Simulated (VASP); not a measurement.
All values below come from vdW-DF2, VASP's PBE PAW potentials (set 64) (plane waves; VASP 6.6.1).

A VASP calculation is set up with these files.

### POSCAR
```
VN
1
    0.0000000000     2.1019274046     2.1019274046
    2.1019274046     0.0000000000     2.1019274046
    2.1019274046     2.1019274046     0.0000000000
V N
1 1
Direct
  0.0000000000   0.0000000000   0.0000000000
  0.5000000000   0.5000000000   0.5000000000
```

**INCAR**
```
SYSTEM = VN
PREC = Accurate
ENCUT = 520
EDIFF = 1E-7
NELM = 100
ALGO = Normal
LREAL = .FALSE.
LASPH = .TRUE.
ISMEAR = 1
SIGMA = 0.1
GGA = ML
ZAB_VDW = -1.8867
LUSE_VDW = .TRUE.
AGGAC = 0.0
LMAXMIX = 4
LWAVE = .FALSE.
LCHARG = .FALSE.
ISIF = 2
```

### KPOINTS
```
Automatic mesh
0
Gamma
15 15 15
0 0 0
```

POTCAR, in this order: V_sv N (PBE.64 set). Program: vasp_std.

Output

File OUTCAR:
```
 ion  position               nearest neighbor table
   1  0.000  0.000  0.000-   2 2.10   2 2.10   2 2.10   2 2.10   2 2.10   2 2.10
   2  0.500  0.500  0.500-   1 2.10   1 2.10   1 2.10   1 2.10   1 2.10   1 2.10
  LATTYP: Found a face centered cubic cell.
 ALAT       =     4.2038548092
 Subroutine PRICEL returns:
 Original cell was already a primitive cell.
 Subroutine GETGRP returns: Found 48 space group operations
The static configuration has the point symmetry O_h .
The dynamic configuration has the point symmetry O_h .
 Subroutine INISYM returns: Found 48 space group operations
 Subroutine IBZKPT returns following result:
 Found    120 irreducible k-points:

 Following reciprocal coordinates:
            Coordinates               Weight
  0.000000  0.000000  0.000000      1.000000
  0.066667  0.000000  0.000000      8.000000
  0.133333  0.000000  0.000000      8.000000
  0.200000  0.000000  0.000000      8.000000
  0.266667  0.000000  0.000000      8.000000
  0.333333  0.000000  0.000000      8.000000
  0.400000  0.000000  0.000000      8.000000
  0.466667  0.000000  0.000000      8.000000
  0.066667  0.066667  0.000000      6.000000
  0.133333  0.066667  0.000000     24.000000
  0.200000  0.066667  0.000000     24.000000
  0.266667  0.066667  0.000000     24.000000
  0.333333  0.066667  0.000000     24.000000
  0.400000  0.066667  0.000000     24.000000
  0.466667  0.066667  0.000000     24.000000
 -0.466667  0.066667  0.000000     24.000000
 -0.400000  0.066667  0.000000     24.000000
 -0.333333  0.066667  0.000000     24.000000
 -0.266667  0.066667  0.000000     24.000000
 -0.200000  0.066667  0.000000     24.000000
 -0.133333  0.066667  0.000000     24.000000
 -0.066667  0.066667  0.000000     12.000000
  0.133333  0.133333  0.000000      6.000000
  0.200000  0.133333  0.000000     24.000000
...
```

**OSZICAR**
```
       N       E                     dE             d eps       ncg     rms          rms(c)
DAV:   1     0.154265259547E+03    0.15427E+03   -0.10058E+04  3120   0.156E+03
DAV:   2    -0.114665233791E+02   -0.16573E+03   -0.16054E+03  3345   0.422E+02
DAV:   3    -0.196629723668E+02   -0.81964E+01   -0.81014E+01  3454   0.949E+01
DAV:   4    -0.197883569462E+02   -0.12538E+00   -0.12517E+00  3555   0.113E+01
DAV:   5    -0.197899319481E+02   -0.15750E-02   -0.15749E-02  3495   0.112E+00    0.257E+01
DAV:   6    -0.154719961288E+02    0.43179E+01   -0.39003E+01  3756   0.739E+01    0.124E+01
DAV:   7    -0.139164848985E+02    0.15555E+01   -0.14093E+01  3513   0.446E+01    0.906E+00
DAV:   8    -0.137328028343E+02    0.18368E+00   -0.55847E-01  3205   0.987E+00    0.430E+00
DAV:   9    -0.137176606725E+02    0.15142E-01   -0.22516E-01  4033   0.564E+00    0.100E+00
DAV:  10    -0.137046772612E+02    0.12983E-01   -0.43363E-02  3346   0.295E+00    0.206E-01
DAV:  11    -0.137055512258E+02   -0.87396E-03   -0.20743E-03  3295   0.530E-01    0.284E-01
DAV:  12    -0.137051771390E+02    0.37409E-03   -0.40274E-03  3467   0.921E-01    0.128E-01
DAV:  13    -0.137050027596E+02    0.17438E-03   -0.51244E-04  3361   0.323E-01    0.163E-02
DAV:  14    -0.137050062643E+02   -0.35047E-05   -0.26878E-05  3130   0.536E-02    0.453E-03
DAV:  15    -0.137050077009E+02   -0.14366E-05   -0.73293E-06  3295   0.320E-02    0.685E-03
DAV:  16    -0.137050070254E+02    0.67546E-06   -0.17349E-06  3178   0.198E-02    0.272E-03
DAV:  17    -0.137050071614E+02   -0.13598E-06   -0.17549E-07  2862   0.421E-03    0.119E-03
DAV:  18    -0.137050071844E+02   -0.22973E-07   -0.72003E-09  1560   0.792E-04
   1 F= -.13705007E+02 E0= -.13704693E+02  d E =-.941864E-03
```

OUTCAR:
```
------------------------ aborting loop because EDIFF is reached ----------------------------------------
  FORCE on cell =-STRESS in cart. coord.  units (eV):
  Direction    XX          YY          ZZ          XY          YZ          ZX
  --------------------------------------------------------------------------------------
  Total        0.0047546      0.0047546      0.0047546     -0.0000000      0.0000000      0.0000000
  in kB        0.4101472      0.4101472      0.4101472     -0.0000000      0.0000000      0.0000000
  external PRESSURE =       0.4101472 kB  Pullay stress =       0.0000000 kB
  volume of cell :       18.57
      direct lattice vectors                 reciprocal lattice vectors
     0.000000000  2.101927405  2.101927405    -0.237876912  0.237876912  0.237876912
     2.101927405  0.000000000  2.101927405     0.237876912 -0.237876912  0.237876912
     2.101927405  2.101927405  0.000000000     0.237876912  0.237876912 -0.237876912
  FREE ENERGIE OF THE ION-ELECTRON SYSTEM (eV)
  ---------------------------------------------------
  free  energy   TOTEN  =       -13.7050071844 eV

  energy  without entropy=      -13.7040653200  energy(sigma->0) =      -13.70469323
```
(Selected blocks of OUTCAR.)

The compound is VN in the rock salt structure, which distorts at low temperature. It was relaxed first. The run is not spin-polarised, so no magnetic state was tried. VASP warned that the highest band is occupied, so more bands are needed.
